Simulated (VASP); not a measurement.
Level of theory: vdW-DF2, VASP's PBE PAW potentials (set 64) (plane waves; VASP 6.6.1).

Input for VASP

**POSCAR**
```
Sn
1
    0.0000000000     3.2445000000     3.2445000000
    3.2445000000     0.0000000000     3.2445000000
    3.2445000000     3.2445000000     0.0000000000
Sn
2
Direct
  0.0000000000   0.0000000000   0.0000000000
  0.2500000000   0.2500000000   0.2500000000
```

### INCAR
```
SYSTEM = Sn
PREC = Accurate; ENCUT = 520; LREAL = .False.
LASPH = .True.
EDIFF = 1E-6; NELM = 100; ALGO = Normal
LMAXMIX = 4
ISMEAR = 0; SIGMA = 0.05
GGA = ML; LUSE_VDW = .True.; AGGAC = 0.0
ZAB_VDW = -1.8867
IBRION = 2; NSW = 60; ISIF = 3
EDIFFG = -0.01
LWAVE = .False.; LCHARG = .False.
```

File KPOINTS:
```
Automatic mesh
0
Gamma
6 6 6
0 0 0
```

POTCAR, in this order: Sn_d (PBE.64 set). Program: vasp_std.

Output of the run:

**OSZICAR**
```
       N       E                     dE             d eps       ncg     rms          rms(c)
DAV:   1     0.209627971558E+03    0.20963E+03   -0.15105E+04   576   0.220E+03
DAV:   2     0.182293725598E+02   -0.19140E+03   -0.18937E+03   580   0.432E+02
DAV:   3    -0.587282283486E-01   -0.18288E+02   -0.18117E+02   680   0.144E+02
DAV:   4    -0.613858773640E+00   -0.55513E+00   -0.55339E+00   634   0.265E+01
DAV:   5    -0.636791235516E+00   -0.22932E-01   -0.22932E-01   784   0.506E+00    0.295E+00
DAV:   6    -0.554893359661E+00    0.81898E-01   -0.58699E-02   600   0.229E+00    0.171E+00
DAV:   7    -0.510083799196E+00    0.44810E-01   -0.13987E-01   696   0.294E+00    0.196E-01
DAV:   8    -0.510862542061E+00   -0.77874E-03   -0.50872E-03   622   0.688E-01    0.679E-02
DAV:   9    -0.510939805290E+00   -0.77263E-04   -0.53137E-04   650   0.189E-01    0.151E-02
DAV:  10    -0.510938844122E+00    0.96117E-06   -0.26019E-05   654   0.461E-02    0.706E-03
DAV:  11    -0.510939808903E+00   -0.96478E-06   -0.30639E-06   466   0.170E-02
   1 F= -.51093981E+00 E0= -.51067860E+00  d E =-.510940E+00
       N       E                     dE             d eps       ncg     rms          rms(c)
DAV:   1    -0.133647514903E+02   -0.12854E+02   -0.37493E+02   632   0.419E+02    0.182E+01
DAV:   2    -0.369541274623E+01    0.96693E+01   -0.17499E+01   634   0.692E+01    0.871E+00
DAV:   3    -0.887763375199E+00    0.28076E+01   -0.10352E+01   750   0.469E+01    0.118E+00
DAV:   4    -0.777010087698E+00    0.11075E+00   -0.67038E-01   720   0.116E+01    0.561E-01
DAV:   5    -0.749832160504E+00    0.27178E-01   -0.32786E-02   852   0.217E+00    0.184E-01
DAV:   6    -0.747226685340E+00    0.26055E-02   -0.27487E-03   634   0.377E-01    0.782E-02
DAV:   7    -0.746971552759E+00    0.25513E-03   -0.13260E-03   742   0.516E-01    0.191E-02
DAV:   8    -0.746956989377E+00    0.14563E-04   -0.13118E-04   706   0.163E-01    0.418E-03
DAV:   9    -0.746956682119E+00    0.30726E-06   -0.69277E-06   630   0.329E-02
   2 F= -.74695668E+00 E0= -.74579214E+00  d E =-.236017E+00
       N       E                     dE             d eps       ncg     rms          rms(c)
DAV:   1    -0.118904450316E+01   -0.44209E+00   -0.94221E+00   638   0.489E+01    0.351E+00
DAV:   2    -0.833240047303E+00    0.35580E+00   -0.70263E-01   682   0.138E+01    0.153E+00
DAV:   3    -0.757499451478E+00    0.75741E-01   -0.23631E-01   746   0.764E+00    0.233E-01
DAV:   4    -0.753335790401E+00    0.41637E-02   -0.77877E-03   576   0.109E+00    0.552E-02
DAV:   5    -0.753089352580E+00    0.24644E-03   -0.50892E-04   810   0.177E-01    0.259E-02
DAV:   6    -0.753081214863E+00    0.81377E-05   -0.70370E-05   586   0.109E-01    0.933E-03
DAV:   7    -0.753081603038E+00   -0.38818E-06   -0.19468E-06   458   0.142E-02
   3 F= -.75308160E+00 E0= -.75154882E+00  d E =-.242142E+00
       N       E                     dE             d eps       ncg     rms          rms(c)
DAV:   1    -0.767144600087E+00   -0.14063E-01   -0.31732E-01   638   0.948E+00    0.620E-01
DAV:   2    -0.755944492526E+00    0.11200E-01   -0.20616E-02   706   0.240E+00    0.277E-01
DAV:   3    -0.753388278798E+00    0.25562E-02   -0.83463E-03   750   0.145E+00    0.387E-02
DAV:   4    -0.753217789296E+00    0.17049E-03   -0.30283E-04   594   0.230E-01    0.116E-02
DAV:   5    -0.753196738372E+00    0.21051E-04   -0.21258E-05   728   0.487E-02    0.541E-03
DAV:   6    -0.753192910840E+00    0.38275E-05   -0.29531E-06   450   0.247E-02    0.174E-03
DAV:   7    -0.753191919569E+00    0.99127E-06   -0.15121E-07   288   0.453E-03
   4 F= -.75319192E+00 E0= -.75167506E+00  d E =-.242252E+00
       N       E                     dE             d eps       ncg     rms          rms(c)
DAV:   1    -0.754858832545E+00   -0.16659E-02   -0.37121E-02   638   0.321E+00    0.214E-01
DAV:   2    -0.753512890700E+00    0.13459E-02   -0.24701E-03   698   0.827E-01    0.952E-02
DAV:   3    -0.753216139469E+00    0.29675E-03   -0.96740E-04   750   0.494E-01    0.135E-02
DAV:   4    -0.753211759522E+00    0.43799E-05   -0.34112E-05   588   0.765E-02    0.385E-03
DAV:   5    -0.753213215676E+00   -0.14562E-05   -0.21945E-06   468   0.153E-02    0.185E-03
DAV:   6    -0.753214175692E+00   -0.96002E-06   -0.57613E-07   288   0.126E-02
   5 F= -.75321418E+00 E0= -.75168746E+00  d E =-.222561E-04
```

File OUTCAR:
```
------------------------ aborting loop because EDIFF is reached ----------------------------------------
  FORCE on cell =-STRESS in cart. coord.  units (eV):
  Direction    XX          YY          ZZ          XY          YZ          ZX
  --------------------------------------------------------------------------------------
  Total        0.0048692      0.0048692      0.0048692     -0.0000000     -0.0000000      0.0000000
  in kB        0.0954362      0.0954362      0.0954362     -0.0000000     -0.0000000      0.0000000
  external PRESSURE =       0.0954362 kB  Pullay stress =       0.0000000 kB
  volume of cell :       81.74
      direct lattice vectors                 reciprocal lattice vectors
    -0.000000000  3.444623186  3.444623186    -0.145153758  0.145153758  0.145153758
     3.444623186  0.000000000  3.444623186     0.145153758 -0.145153758  0.145153758
     3.444623186  3.444623186 -0.000000000     0.145153758  0.145153758 -0.145153758
 POSITION                                       TOTAL-FORCE (eV/Angst)
 -----------------------------------------------------------------------------------
      0.00000      0.00000      0.00000         0.000000      0.000000      0.000000
      1.72231      1.72231      1.72231        -0.000000     -0.000000     -0.000000
 -----------------------------------------------------------------------------------
    total drift:                                0.000000      0.000000      0.000000
  FREE ENERGIE OF THE ION-ELECTRON SYSTEM (eV)
  ---------------------------------------------------
  free  energy   TOTEN  =        -0.7532141757 eV

  energy  without entropy=       -0.7501607465  energy(sigma->0) =       -0.75168746

 reached required accuracy - stopping structural energy minimisation
```
(Selected blocks of OUTCAR.)

CONTCAR:
```
Sn
   1.00000000000000
    -0.0000000000000000    3.4446231856030285    3.4446231856030285
     3.4446231856030285    0.0000000000000000    3.4446231856030285
     3.4446231856030285    3.4446231856030285   -0.0000000000000000
  Sn
     2
Direct
     0.0000000000000000    0.0000000000000000    0.0000000000000000
     0.2500000000000000    0.2500000000000000    0.2500000000000000
```

Energy and stress use the plane-wave basis of the starting cell.

The compound is Sn in the diamond structure, grey tin, stable below 13 °C. This run relaxes it. Symmetry was kept, so distortions that lower it aren't found.
